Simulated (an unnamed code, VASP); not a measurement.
# GeCl2 (1T-GeCl2, 1 layer): VASP beside the unnamed code, part 2 of 2

Aim: how closely do two programs agree when they are given the same cell, functional and k mesh? Of the first pair: The structure shown is the start of the unnamed-code relaxation below; VASP solves that cell, so the two are compared at the walk's first step.

VASP 6.6.1 and the unnamed code.

So far: Starting point; the unnamed code: relaxation, PBE; VASP: single point, PBE, start cell, pair 1.

**3. VASP: single point, PBE, start cell, pair 1 (continued)**

Level of this step: PBE; plane waves and PAW (Cl, Ge_d) (VASP).

Numbers of over 12 decimals in the logs are rounded to 6 here.

OUTCAR, selected parts (step 3):

```text
ion  position               nearest neighbor table
   1  0.667  0.333  0.430-   3 2.18   3 2.18   3 2.18
   2  0.333  0.667  0.570-   3 2.18   3 2.18   3 2.18
   3  0.000  0.000  0.500-   1 2.18   1 2.18   1 2.18   2 2.18   2 2.18   2 2.18

  LATTYP: Found a hexagonal cell.
 ALAT       =     3.0385400000
 C/A-ratio  =     6.1175107124

 Subroutine GETGRP returns: Found 12 space group operations
 (whereof 12 operations were pure point group operations)

The static configuration has the point symmetry D_3d.

 Found     19 irreducible k-points:

   k-points           NKPTS =     19   k-points in BZ     NKDIM =     19   number of bands    NBANDS=     20

   dimension x,y,z NGX =    20 NGY =   20 NGZ =  126
   dimension x,y,z NGXF=    40 NGYF=   40 NGZF=  252

   ENCUT  =  410.0 eV  30.13 Ry    5.49 a.u.   5.02  5.02 30.69*2*pi/ulx,y,z

   NELECT =      28.0000    total number of electrons

 k-points in reciprocal lattice and weights: Automatic mesh
   0.00000000  0.00000000  0.00000000       0.007
   0.08333333 -0.00000000  0.00000000       0.042
   0.16666667 -0.00000000  0.00000000       0.042
   0.25000000  0.00000000  0.00000000       0.042
   0.33333333 -0.00000000  0.00000000       0.042
   0.41666667 -0.00000000  0.00000000       0.042
   0.50000000  0.00000000  0.00000000       0.021
   0.08333333  0.08333333  0.00000000       0.042
   0.16666667  0.08333333  0.00000000       0.083
[...]
0.33333333  0.25000000  0.00000000       0.083
   0.33333333  0.33333333  0.00000000       0.014

 dipolmoment           0.000000      0.000000      0.000003 electrons x Angstroem

 average (electrostatic) potential at core
       1 -98.1126       2 -98.1125       3 -79.8599

 E-fermi :   2.0228

 k-point     1 :       0.0000    0.0000    0.0000
  band No.  band energies     occupation
    ...
     10      -4.4538      2.00000
     11      -4.4538      2.00000
     12      -4.2666      2.00000
     13      -4.2666      2.00000
     14       1.1892      2.00000
     15       2.3693      0.00195
     16       3.3866      0.00000
     17       3.3919      0.00000
     18       3.8798      0.00000
     19       3.8798      0.00000
    ...

 k-point     2 :       0.0833   -0.0000    0.0000
  band No.  band energies     occupation
    ...
     10      -5.3025      2.00000
     11      -4.8412      2.00000
     12      -4.6163      2.00000
     13      -4.1290      2.00000
     14       1.4587      1.99997
     15       2.8269      0.00000
     16       3.2372      0.00000
     17       3.5193      0.00000
     18       3.9685      0.00000
     19       4.1291      0.00000
    ...

 k-point     3 :       0.1667   -0.0000    0.0000
  band No.  band energies     occupation
    ...
     10      -5.7839      2.00000
     11      -5.6641      2.00000
     12      -5.4405      2.00000
     13      -4.1631      2.00000
     14       1.3270      2.00000
     15       2.9497      0.00000
     16       3.6922      0.00000
     17       4.0711      0.00000
     18       4.5638      0.00000
     19       4.6892      0.00000
    ...

  Total       25.7136649     25.7136682     19.2061012     -0.0000000      0.0000000      0.0000000
  in kB      277.1879141    277.1879498    207.0377424     -0.0000000      0.0000000      0.0000000
  external PRESSURE =     253.8045354 kB  Pullay stress =       0.0000000 kB

  energy-cutoff  :      410.00
  volume of cell :      148.63
      direct lattice vectors                 reciprocal lattice vectors
     3.038540000  0.000000000  0.000000000     0.329105426  0.190009094  0.000000000
    -1.519270000  2.631453000  0.000000000     0.000000000  0.380018188  0.000000000
     0.000000000  0.000000000 18.588301000     0.000000000  0.000000000  0.053797278

 POSITION                                       TOTAL-FORCE (eV/Angst)
 -----------------------------------------------------------------------------------
      1.51927      0.87715      8.00000        -0.000000     -0.000000     -7.455884
     -0.00000      1.75430     10.58830        -0.000000      0.000000      7.455884
      0.00000      0.00000      9.29415         0.000000      0.000000      0.000000
 -----------------------------------------------------------------------------------
    total drift:                                0.000000      0.000000      0.000783

  FREE ENERGIE OF THE ION-ELECTRON SYSTEM (eV)
  ---------------------------------------------------
  free  energy   TOTEN  =        -3.8889258495 eV

  energy  without entropy=       -3.8889136085  energy(sigma->0) =       -3.88891973

 vacuum level on the upper side and lower side of the slab         4.004         4.004

 total charge
# of ion       s       p       d       tot
------------------------------------------
    1        1.627   3.616   0.000   5.243
    2        1.627   3.616   0.000   5.243
    3        1.486   1.139  10.328  12.953
--------------------------------------------------
tot          4.740   8.371  10.328  23.439

[... 3 further parts left out ...]
```

**4. Side by side**

Known differences besides the potentials themselves: the cutoff is 420 eV in the unnamed code and 410 eV in VASP. Total energies have different zeros and are not compared.

Forces (eV/Å; atoms numbered as in POSCAR):

```
atom       unnamed x, y, z          VASP x, y, z
 Cl1  0.000, 0.000, -7.425  0.000, 0.000, -7.456
 Cl2   0.000, 0.000, 7.425   0.000, 0.000, 7.456
 Ge3   0.000, 0.000, 0.000   0.000, 0.000, 0.000
```

The forces differ by 14 meV/Å r.m.s., which is 0.4 % of the r.m.s. force of 3.515 eV/Å (both taken over all components). Where the cell holds vacuum, a pressure given here is an average over it and none of the material.

**5. The unnamed code: relaxation, PBE**

This run makes the geometry at which the two programs are then compared.

The structure compared here is the end of the unnamed-code relaxation.

This is the run of step 2 again, met here at its other cell.

**6. VASP: single point, PBE, cell relaxed in part, pair 2**

The same cell, functional, mesh and smearing now go to VASP, with its own data sets.

INCAR

```
SYSTEM = GeCl2
PREC = Accurate
ENCUT = 500
EDIFF = 1E-06
NELM = 120
ISMEAR = -1
SIGMA = 0.05
LREAL = .FALSE.
ALGO = Normal
GGA = PE
NBANDS = 20
LORBIT = 11
LWAVE = .FALSE.
LCHARG = .FALSE.
ISIF = 2
LDIPOL = .TRUE.
IDIPOL = 3
DIPOL = 0.5 0.5 0.5
LVHAR = .TRUE.
LASPH = .TRUE.
GGA_COMPAT = .FALSE.
EFERMI = MIDGAP
NELMDL = -8
```

POSCAR

```
GeCl2
1.0
    3.9386310409      0.0000000000      0.0000000000
   -1.9693155205      3.4109545376      0.0000000000
    0.0000000000      0.0000000000     18.5883005154
Cl Ge
2 1
Direct
    0.6666666667      0.3333333333      0.4208851388
    0.3333333333      0.6666666667      0.5791147135
    0.0000000000      0.0000000000      0.5000001477
```

KPOINTS

```
Automatic mesh
0
Gamma
12 12 1
0 0 0
```

PAW data sets: Cl and Ge_d (PBE family, release 64).

Started as:

```bash
$ mpirun -np 1 vasp_std
```

What it wrote:

```text
[... set-up lines as in an earlier step ...]
 entering main loop
       N       E                     dE             d eps       ncg     rms          rms(c)
DAV:   1     0.236223502762E+03    0.23622E+03   -0.12080E+04   792   0.136E+03
DAV:   2     0.286749997840E+02   -0.20755E+03   -0.19997E+03  1020   0.298E+02
DAV:   3    -0.933747736717E+01   -0.38012E+02   -0.37771E+02   968   0.132E+02
DAV:   4    -0.108547169630E+02   -0.15172E+01   -0.15101E+01   948   0.338E+01
[...]
DAV:  19    -0.104814885414E+02   -0.83915E-05   -0.16194E-06   848   0.646E-03    0.655E-04
DAV:  20    -0.104814907098E+02   -0.21684E-05   -0.62423E-07   784   0.389E-03    0.171E-03
DAV:  21    -0.104814906723E+02    0.37450E-07   -0.23358E-08   592   0.112E-03
   1 F= -.10481491E+02 E0= -.10481491E+02  d E =-.119729E-11
```

Parts of OUTCAR (step 6):

```text
  Total       -0.0374676     -0.0374676     -0.0366844      0.0000000      0.0000000      0.0000000
  in kB       -0.2403841     -0.2403841     -0.2353594      0.0000000      0.0000000      0.0000000
  external PRESSURE =      -0.2387092 kB  Pullay stress =       0.0000000 kB

 POSITION                                       TOTAL-FORCE (eV/Angst)
 -----------------------------------------------------------------------------------
      1.96932      1.13698      7.82354         0.000000     -0.000000     -0.003745
     -0.00000      2.27397     10.76476        -0.000000      0.000000      0.003745
      0.00000      0.00000      9.29415         0.000000      0.000000      0.000000
 -----------------------------------------------------------------------------------
    total drift:                               -0.000000     -0.000000      0.000811

  FREE ENERGIE OF THE ION-ELECTRON SYSTEM (eV)
  ---------------------------------------------------
  free  energy   TOTEN  =       -10.4814906723 eV

  energy  without entropy=      -10.4814906723  energy(sigma->0) =      -10.48149067

[... 1 part as in an earlier step ...]

[... 2 further parts left out ...]
[key lines of the parts left out:]
E-fermi :  -3.1688
```

**7. Comparison**

What differs besides the data sets and the points named for the pairs above, as far as they apply: the cutoff is 420 eV in the unnamed code and 500 eV in VASP; the unnamed code's pressure holds a Pulay correction, VASP's none. Total energies have different zeros and are not compared.

The two programs side by side:

```
              quantity  unnamed  VASP  difference
        pressure (GPa)    0.00  -0.02       +0.03
gap on the k mesh (eV)   2.617  2.620      -0.003
```

The largest component of a force difference here is 3 meV/Å. A gap on the mesh is an upper bound, since the band edges may lie between its points. Where the cell holds vacuum, a pressure given here is an average over it and none of the material.

**8. Summary of results**

```json
{"r.m.s. force difference (single point, PBE, start cell, pair 1)": "0.41 % of the r.m.s. force", "difference in gap on the k mesh (single point, PBE, cell relaxed in part, pair 2)": "-0.0027 eV"}
```

The r.m.s. force difference is 0.41 % of the r.m.s. force (single point, PBE, start cell, pair 1), within the 3 % picked in this series as the mark of a large difference. Such differences can come from data sets, numerical settings and the points named under the comparisons, not from the functional's error against experiment.

[Lines on the potential files, build, host, timing and source positions are cut from VASP's logs without a mark.]

[Logs are printed without paths, hosts, clocks, repeated set-up lines and the standing remarks that a program may print on its own settings, such as how far it seeks lower states.]

[Hosts, paths, dates, database ids (printed as entryN), source tags and the programs' standing remarks are cut or masked in the printed files.]

[VASP runs that did not converge can be left out without a line of their own.]
